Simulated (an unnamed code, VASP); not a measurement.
# Cross-check of WS2 (2H-WS2 5 layers, 2H (AA')) between VASP and the unnamed code, part 2 of 2

Aim: how closely do two programs agree when they are given the same cell, functional and k mesh? The cell is taken from a series of runs on this material, whose earlier steps may have relaxed, scaled, displaced or heated it; both programs get it as it stands.

VASP 6.6.1 and the unnamed code.

So far: Starting point; VASP: single point, PBE with D3(BJ).

### 3. The unnamed code: single point, PBE with D3(BJ)

Level of this step: the unnamed code beside VASP: Kohn-Sham DFT, plane waves, PBE with D3(BJ) (unnamed code).

The unnamed code runs on its default PAW (the set named soft_2) files.

The same cell, functional, mesh and smearing now go to the unnamed code, which takes its cutoff from its data sets.

input.yaml reads:

```yaml
crystal:
  lattice:
    - [3.1552005062, 0.0, 0.0]
    - [-1.5776002531, 2.7324837924, 0.0]
    - [0.0, 0.0, 45.4545830872]
  atoms:
    - { symbol: S, position: [0.3333333333, 0.6666666667, 0.1979998361] }
    - { symbol: W, position: [0.0, 0.0, 0.2326948848] }
    - { symbol: S, position: [0.3333333333, 0.6666666667, 0.2673478177] }
    - { symbol: S, position: [0.0, 0.0, 0.3317770894] }
    - { symbol: W, position: [0.3333333333, 0.6666666667, 0.3664152594] }
    - { symbol: S, position: [0.0, 0.0, 0.4010520711] }
    - { symbol: S, position: [0.3333333333, 0.6666666667, 0.4653639263] }
    - { symbol: W, position: [0.0, 0.0, 0.5] }
    - { symbol: S, position: [0.3333333333, 0.6666666667, 0.5346360737] }
    - { symbol: S, position: [0.0, 0.0, 0.5989479289] }
    - { symbol: W, position: [0.3333333333, 0.6666666667, 0.6335847406] }
    - { symbol: S, position: [0.0, 0.0, 0.6682229106] }
    - { symbol: S, position: [0.3333333333, 0.6666666667, 0.7326521823] }
    - { symbol: W, position: [0.0, 0.0, 0.7673051152] }
    - { symbol: S, position: [0.3333333333, 0.6666666667, 0.8020001639] }
kpoints:
  mp_grid: { grid: [18, 18, 1] }
  band_path:
    path: [[0, 0, 0], [0.5, 0, 0], [0.33333333, 0.33333333, 0], [0, 0, 0]]
    npoints: 16
hamiltonian:
  xc: pbe
  dispersion: d3bj
scf:
  occupations: { method: fermi_dirac, width: 0.02585 }
  convergence: { dr2_threshold: 1.0e-10 }
efield:
  axis: 3
  dipole_correction: true
  ramp_position: 0.97
  ramp_width: 0.06
  amplitude: 0
output:
  dos: { projected: true, e_range: [-6, 5] }
  write_potential: true
  write_density: true
  volumetric_format: npy
  elf: true
```

The run is started by

```console
> dft run input.yaml --threads 4 --pin off --max-ram 8192MiB --backend cpu --events-out ev --progress --plain --runs-dir out
```

Numbers of over 12 decimals in the logs are rounded to 6 here.

Log:

```text
Engine: dft, aarch64-unknown-linux-gnu
Pseudopotentials: kind: paw
Pseudopotential: S, paw, valence charge 6, recommended cutoff 420 eV (normal), S.paw
Pseudopotential: W, paw, valence charge 14, recommended cutoff 420 eV (normal), W.paw
Functional definition: PBE
  parameter kappa = 0.804
  parameter beta = 0.066725
  exchange = pbe_x(kappa = kappa, mu = beta*pi^2/3)
  correlation = pbe_c(beta = beta)
Crystal: 15 atoms, lattice volume = 391.888 Å³
Basis set: ecut = 420 eV, 7567 PW (Γ)
Bands: 80, of which v1, the nominal top of the filled ones, is band 65 counted from 1 (64 counted from 0)
Symmetry: 6 space group operations
k-points: 37 of 324 (time reversal used)
Non-local potential: S, projectors of the file, l = 0: 2, l = 1: 2, l = 2: 2
Non-local potential: W, projectors of the file, l = 0: 3, l = 1: 2, l = 2: 2, l = 3: 1
PAW form: soft (Blöchl's): semilocal exchange-correlation on the pseudo side does not see the compensation charge
PAW one-centre angular grid: S, 110 points (default); XC on 64 Gauss nodes
PAW one-centre angular grid: W, 590 points (default); XC on 64 Gauss nodes
Initial density: superposition of atomic densities (neutral atoms: chi_scale 0, normalization atom), corrected by the library's trained network
Initial wavefunctions: pseudopotential atomic-orbital guess
Functional: x = pbe(κ = 0.804, μ = 0.219515), c = pbe(β = 0.066725)
SCF iter   1: F=—  HF=-60962.960547 eV  |F-HF|=—  |Δ(HF+E_count)|=         —  Δρ=4.37e-3  dr2=7.80e-2  ethr=1.77e-3  p=0.000 e·Å  D=3.01e-14 V/Å  ΔV_dip=-0.00 eV  dr2_dipole=3.39e-8  V_vac-E_F(+/−)=4.61/4.61 eV  ⟨swp⟩=8.0  Hψ=13753  notcnv=0
efield: sawtooth ramp at fractional position 0.9700 (set: `efield.ramp_position`, or a place that a band, a saddle search or an elastic batch's reference lends), width 0.0600; the density the first Hamiltonian is built on has a dipole p = 0.000 e·Å; the dipole correction subtracts the counter field D = 3.01e-14 V/Å, which shifts the + side's vacuum level by -0.00 eV against the − side's; the planar-averaged density in the ramp window peaks in size at 4.0e-5 e/Å³
preconditioner: auto → Resta (q_TF=auto, 2.270 Å⁻¹)  ε∞=5.5  [insulator: Δε(μ)=0.963 eV  Ē_g=8.433 eV  σ=0.026 eV  W_gap=1.00  n_scr=32 (ndim 8)  ℏωp=17.8 eV  f_vac=0.329  D(μ)=0.00/eV (n_scr^D=0)  ε∞_Penn≈5.5  vacuum switching on, ρ_ref=5.2e-3 e/Å³]
SCF iter   2: F=—  HF=-60962.971572 eV  |F-HF|=—  |Δ(HF+E_count)|=   1.10e-2  Δρ=2.37e-3  dr2=1.13e-2  ethr=6.00e-5  p=-0.000 e·Å  D=-1.61e-5 V/Å  ΔV_dip=0.00 eV  dr2_dipole=3.42e-8  V_vac-E_F(+/−)=4.72/4.72 eV  ⟨swp⟩=3.1  Hψ=5545  notcnv=0  defer=263
SCF iter   3: F=—  HF=-60962.979517 eV  |F-HF|=—  |Δ(HF+E_count)|=   7.94e-3  Δρ=1.27e-3  dr2=2.78e-3  ethr=8.70e-6  p=0.000 e·Å  D=5.20e-7 V/Å  ΔV_dip=-0.00 eV  dr2_dipole=2.16e-9  V_vac-E_F(+/−)=4.64/4.64 eV  ⟨swp⟩=2.2  Hψ=4309  notcnv=0  defer=263
SCF iter   4: F=—  HF=-60962.983194 eV  |F-HF|=—  |Δ(HF+E_count)|=   3.68e-3  Δρ=1.44e-4  dr2=2.87e-4  ethr=2.14e-6  p=-0.000 e·Å  D=-5.46e-6 V/Å  ΔV_dip=0.00 eV  dr2_dipole=8.76e-9  V_vac-E_F(+/−)=4.62/4.62 eV  ⟨swp⟩=2.3  Hψ=4735  notcnv=0  defer=263
SCF iter   5: F=—  HF=-60962.983170 eV  |F-HF|=—  |Δ(HF+E_count)|=   2.36e-5  Δρ=6.80e-5  dr2=4.42e-5  ethr=2.21e-7  p=0.000 e·Å  D=2.12e-6 V/Å  ΔV_dip=-0.00 eV  dr2_dipole=1.04e-9  V_vac-E_F(+/−)=4.60/4.60 eV  ⟨swp⟩=2.7  Hψ=4932  notcnv=0  defer=263
SCF iter   6: F=—  HF=-60962.983175 eV  |F-HF|=—  |Δ(HF+E_count)|=   4.63e-6  Δρ=2.47e-5  dr2=6.95e-6  ethr=3.40e-8  p=-0.000 e·Å  D=-1.68e-6 V/Å  ΔV_dip=0.00 eV  dr2_dipole=2.64e-10  V_vac-E_F(+/−)=4.60/4.60 eV  ⟨swp⟩=2.0  Hψ=4028  notcnv=0  defer=263
SCF iter   7: F=—  HF=-60962.982987 eV  |F-HF|=—  |Δ(HF+E_count)|=   1.88e-4  Δρ=8.58e-6  dr2=1.02e-6  ethr=5.35e-9  p=0.000 e·Å  D=2.60e-7 V/Å  ΔV_dip=-0.00 eV  dr2_dipole=1.27e-10  V_vac-E_F(+/−)=4.59/4.59 eV  ⟨swp⟩=2.0  Hψ=4207  notcnv=0  defer=263
SCF iter   8: F=—  HF=-60962.982987 eV  |F-HF|=—  |Δ(HF+E_count)|=   3.25e-9  Δρ=5.97e-6  dr2=1.08e-6  ethr=7.85e-10  p=-0.000 e·Å  D=-2.12e-6 V/Å  ΔV_dip=0.00 eV  dr2_dipole=6.60e-10  V_vac-E_F(+/−)=4.59/4.59 eV  ⟨swp⟩=2.2  Hψ=4306  notcnv=0  defer=263
SCF iter   9: F=—  HF=-60962.982987 eV  |F-HF|=—  |Δ(HF+E_count)|=   1.02e-7  Δρ=1.52e-6  dr2=1.87e-8  ethr=7.85e-10  p=-0.000 e·Å  D=-3.40e-7 V/Å  ΔV_dip=0.00 eV  dr2_dipole=2.84e-12  V_vac-E_F(+/−)=4.59/4.59 eV  ⟨swp⟩=2.0  Hψ=3634  notcnv=0  defer=263
SCF iter  10: F=—  HF=-60962.982987 eV  |F-HF|=—  |Δ(HF+E_count)|=  4.51e-10  Δρ=4.93e-7  dr2=3.88e-9  ethr=1.44e-11  p=-0.000 e·Å  D=-5.42e-7 V/Å  ΔV_dip=0.00 eV  dr2_dipole=2.93e-11  V_vac-E_F(+/−)=4.59/4.59 eV  ⟨swp⟩=3.0  Hψ=5072  notcnv=0  defer=263
SCF iter  11: F=—  HF=-60962.982987 eV  |F-HF|=—  |Δ(HF+E_count)|=  1.46e-10  Δρ=3.17e-7  dr2=1.00e-9  ethr=2.99e-12  p=0.000 e·Å  D=4.32e-8 V/Å  ΔV_dip=-0.00 eV  dr2_dipole=3.94e-12  V_vac-E_F(+/−)=4.59/4.59 eV  ⟨swp⟩=2.0  Hψ=3904  notcnv=0  defer=263
SCF iter  12: F=-60962.982987 eV  HF=-60962.982987 eV  |F-HF|=7.28e-11  |Δ(HF+E_count)|=  8.73e-11  Δρ=7.17e-8  dr2=2.29e-11  ethr=1.00e-12  p=-0.000 e·Å  D=-7.17e-8 V/Å  ΔV_dip=0.00 eV  dr2_dipole=3.18e-13  V_vac-E_F(+/−)=4.59/4.59 eV  ⟨swp⟩=9.5  Hψ=11571  notcnv=0
SCF 1 converged in 12 iterations: F = -60962.982987 eV  dr2 = 2.29e-11
  greatest PAW one-centre occupation: 1.000 electrons in one spin orbital (limit 2), on the W atom at site 13 (counted from 0), in its partial waves of l = 0
NSCF: frozen V_eff on 49 k-points
efield: sawtooth ramp at fractional position 0.9700 (kept from the solve that this one continues, or follows in the run), width 0.0600; the density the first Hamiltonian is built on has a dipole p = -0.000 e·Å; the dipole correction subtracts the counter field D = -7.17e-8 V/Å, which shifts the + side's vacuum level by +0.00 eV against the − side's; the planar-averaged density in the ramp window peaks in size at 1.5e-6 e/Å³
WARN: The output density's exchange-correlation potential varies sharply where the density is thin. Do not read a vacuum level from v_tot or v_xc, or from such a field of the output density. On a cell that repeats whose density bears no net charge and no dipole along the vacuum's axis use v_es (v_loc + v_h of the components); under efield.dipole_correction with no amplitude use v_es + v_field, which holds any externa [...]
SCF converged after 12 iterations
Free energy (F): -60962.982987 eV
Harris-Foulkes:  -60962.982987 eV  (|F-HF|=7.28e-11)
Internal energy: -60962.982987 eV  (E = F + TS)
E sigma→0 (E₀):  -60962.982987 eV
Fermi energy:    6.812267 eV
Dipole field:    D = 0.000000 V/Å  (p = 0.000001 e·Å, saw-weighted, corrected)
Work function:   Φ+ = 4.5879 eV   Φ− = 4.5879 eV
Levels:          The Fermi level and band energies are counted from a zero that moves with the ramp; work functions are not
--- Per-component energies (eV) ---
  E_band       = -1631.628516
  E_kinetic    = 3335.493057
  E_local      = -163057.608994  (includes V_loc(G=0)·N_el)
  E_nonlocal   = 286.932987
  E_hartree    = 80278.404257
  E_xc         = -2312.577811
  E_vxc        = -2077.633781  (∫ρ·V_xc dr)
  E_paw        = -48815.795078  (= ΣΔE_a)
  E_vpaw       = -675.619518  (= ΣTr[D̂ρ^β])
  E_aug_tail   = -0.000310  (compensation charges beyond the density's cutoff)
  E_efield     = 0.000000  (sawtooth field / dipole correction)
  E_vefield    = 0.000000  (∫n·V_field dr)
  E_ewald      = 69328.298840
  E_disp       = -6.129934  (pairwise vdW)
  E_smearing   = -0.000000  (= −TS)
  E_closure    = 0.000000  (closes the sum)
  Σ components = -60962.982987   (vs F -60962.982987, Δ=0.00e0)
--- Band table (eV; the first three rows and the last of 37) ---
  k-point 0: bands = [... 61 lower, 5.6291, 5.9689, 6.2042, 6.3397, 8.6192, 8.6192, 8.6201, 8.6201, ... 11 higher]
  k-point 1: bands = [... 61 lower, 5.6108, 5.9164, 6.1214, 6.2357, 8.5815, 8.5865, 8.5952, 8.6045, ... 11 higher]
  k-point 2: bands = [... 61 lower, 5.5155, 5.7342, 5.8665, 5.9328, 8.3086, 8.3376, 8.3936, 8.4524, ... 11 higher]
  k-point 36: bands = [... 61 lower, 5.6289, 5.6896, 5.7506, 5.7941, 7.6354, 7.6358, 7.6359, 7.6492, ... 11 higher]
```

The job ended after 85 s (4 threads of Arm Neoverse V1, shared host; peak memory 1.8 GiB).

In the SCF lines HF is the Harris–Foulkes energy and dr2 the Hartree energy of the density residual, in eV; the loop may stop once dr2 is under the threshold and the program's other checks hold. Hψ counts applications of the Hamiltonian.

### 4. Side by side

Known differences besides the potentials themselves: the data sets hold 130 valence electrons in the unnamed code (on its default PAW (the set named soft_2) files) and 90 in VASP; the cutoff is 420 eV in the unnamed code and 520 eV in VASP. Total energies have different zeros and are not compared.

The two programs side by side:

```tsv
quantity	unnamed code	VASP	difference
gap on the k mesh (eV)	0.993	1.017	-0.024
```

A gap on the mesh is an upper bound, since the band edges may lie between its points; neither run holds spin-orbit coupling, which can move the band edges of a compound of W. Where the cell holds vacuum, a pressure given here is an average over it and none of the material.

### 5. Summary of results

* difference in gap on the k mesh (single point, PBE with D3(BJ)): -0.024 eV

In words: The difference in gap on the k mesh is -0.024 eV (single point, PBE with D3(BJ)), within the 0.08 eV picked in this series as the mark of a large difference. The data sets hold unlike numbers of valence electrons (130 in the unnamed code and 90 in VASP), so part of the differences may come from the potentials. Such differences can come from data sets, numerical settings and the points named under the comparisons, not from the functional's error against experiment.

[Lines on the potential files, build, host, timing and source positions are cut from VASP's logs without a mark.]

[Logs are printed without paths, hosts, clocks, repeated set-up lines and the standing remarks that a program may print on its own settings, such as how far it seeks lower states.]

[Hosts, paths, dates, database ids (printed as entryN), source tags and the programs' standing remarks are cut or masked in the printed files.]

[VASP runs that did not converge can be left out without a line of their own.]
